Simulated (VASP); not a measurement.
Here is the system:

```xyz
5
Lattice="3.8156 0.0000 0.0000 0.0000 3.8156 0.0000 0.0000 0.0000 3.8156" Properties=species:S:1:pos:R:3 pbc="T T T"
Sr     0.0000     0.0000     0.0000
V      1.9078     1.9078     1.9078
O      1.9078     0.0000     1.9078
O      0.0000     1.9078     1.9078
O      1.9078     1.9078     0.0000
```

The numbers are results of PBEsol GGA, VASP's PBE PAW potentials (set 64) (plane waves; VASP 6.6.1), not measurements. Numerical set-up: 600 eV cut-off, 12×12×12 Γ-centred mesh, first-order Methfessel-Paxton smearing of 0.10 eV, potentials Sr_sv V_sv O.

Each row applies one change to this cell, which was relaxed at other settings and keeps the small stress of the first row; at a fixed cut-off the stress holds a Pulay part, so it need not integrate to ΔE exactly. Stress is in GPa, positive when the cell is compressed.

| change | ΔE (meV/atom) | σxx | σyy | σzz | largest shear component, with its sign (GPa) | largest force (eV/Å) |
|---|---|---|---|---|---|---|
| none | 0.0 | -0.29 | -0.29 | -0.29 | 0.00 | 0.000 |
| isotropic strain of +0.5 % | 1.4 | -3.17 | -3.17 | -3.17 | 0.00 | 0.000 |
| isotropic strain of -0.5 % | 1.7 | 2.81 | 2.81 | 2.81 | 0.00 | 0.000 |
| isotropic strain of +1.0 % | 5.8 | -5.85 | -5.85 | -5.85 | 0.00 | 0.000 |
| isotropic strain of -1.0 % | 6.7 | 6.13 | 6.13 | 6.13 | 0.00 | 0.000 |
| isotropic strain of +1.5 % | 13.0 | -8.34 | -8.34 | -8.34 | 0.00 | 0.000 |
| isotropic strain of -1.5 % | 15.1 | 9.70 | 9.70 | 9.70 | 0.00 | 0.000 |
| isotropic strain of +2.0 % | 22.9 | -10.65 | -10.65 | -10.65 | 0.00 | 0.000 |
| isotropic strain of -2.0 % | 27.2 | 13.53 | 13.53 | 13.53 | 0.00 | 0.000 |
| isotropic strain of +2.5 % | 35.2 | -12.79 | -12.79 | -12.79 | 0.00 | 0.000 |
| isotropic strain of -2.5 % | 43.0 | 17.64 | 17.64 | 17.64 | 0.00 | 0.000 |
| isotropic strain of +3.0 % | 50.0 | -14.77 | -14.77 | -14.77 | 0.00 | 0.000 |
| isotropic strain of -3.0 % | 62.9 | 22.03 | 22.03 | 22.03 | 0.00 | 0.000 |

Failed runs are left out, and for metals the shear rows, which the mesh's noise covers.

The compound is SrVO3 in the cubic perovskite structure. The run is not spin-polarised, so no magnetic state was tried. The electron count is odd and the run is not spin-polarised, which forces a metal.
